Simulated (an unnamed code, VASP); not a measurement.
Two plane-wave programs on BiB

Contents of INCAR:

```
PREC = Accurate ; ENCUT = 520
EDIFF = 1E-6 ; ISMEAR = 1
SIGMA = 0.0325 ; LREAL = F
LASPH = T ; NELM = 150
ALGO = Normal ; ISIF = 2
LWAVE = F ; LCHARG = T
MAGMOM = 0 0 0 0 0 0 ; LORBIT = 11
LSORBIT = T ; GGA_COMPAT = F
LORBMOM = T ; GGA = PE
LVHAR = T ; NBANDS = 30
```

File KPOINTS:

```
regular mesh
0
Gamma
  8 8 8
```

File POSCAR:

```
BiB
1.0
    0.0000000000      2.7349830000      2.7349830000
    2.7349830000      0.0000000000      2.7349830000
    2.7349830000      2.7349830000      0.0000000000
Bi B
1 1
Direct
    0.0000000000      0.0000000000      0.0000000000
    0.5000000000      0.5000000000      0.5000000000
```

Input for the unnamed code:

```yaml
crystal:
  lattice:
    - [0.0, 2.734983, 2.734983]
    - [2.734983, 0.0, 2.734983]
    - [2.734983, 2.734983, 0.0]
  atoms:
    - { symbol: Bi, position: [0.0, 0.0, 0.0] }
    - { symbol: B, position: [0.5, 0.5, 0.5] }
  symmetry: { tolerance: 0.0003 }
kpoints:
  mp_grid: { grid: [8, 8, 8], shift: [0, 0, 0] }
  band_path:
    path:
      - [0.375, 0.375, 0.75]
      - [0.0, 0.0, 0.0]
      - [0.5, 0.5, 0.5]
      - [0.5, 0.25, 0.75]
      - [0.5, 0.0, 0.5]
    npoints: 13
magnetization:
  noncollinear: true
  spin_orbit: true
scf:
  occupations: { method: cold, width: 0.0325 }
  lower_state_search: "off"
  max_iter: 200
hamiltonian:
  pseudopotentials: { kind: paw_fr }
  xc: pbe
basis:
  ecutwfc: 420
  fft_grid_basis: typed
output:
  forces: true
  stress: true
  eigenvalues: true
  bader: true
  populations: true
  elf: true
  write_potential: true
  volumetric_format: npy
  dos:
    e_range: [-12, 8]
    de: 0.05
    projected: { site_lists: { B: [B], Bi: [Bi] } }
    method: { smearing: { sigma: 0.1, scheme: gaussian } }
checkpoint:
  read: saved_state
```

The cell was built by a generator and needn't be a form met in nature.

Alike in both runs: task single point; functional PBE; k mesh 8 × 8 × 8; non-collinear spin, spin-orbit coupling.

|  | VASP | unnamed code |
| --- | --- | --- |
| version | VASP 6.6.1 | unnamed code |
| potentials or method | VASP PAW PBE potentials, release 64 (Bi_d, B) | PAW plane waves |
| plane-wave cutoff (eV) | 520 | 420 |
| occupations | methfessel-paxton of order 1, width 0.0325 eV | cold, width 0.0325 eV |
| valence electrons in the cell | 18 | 18 |

VASP gave:

- pressure (GPa): -6.0
- net moment per atom (μB): 0.00

What did the unnamed code give for the same quantities?

Pressure (GPa): -5.8; net moment per atom (μB): 0.00.
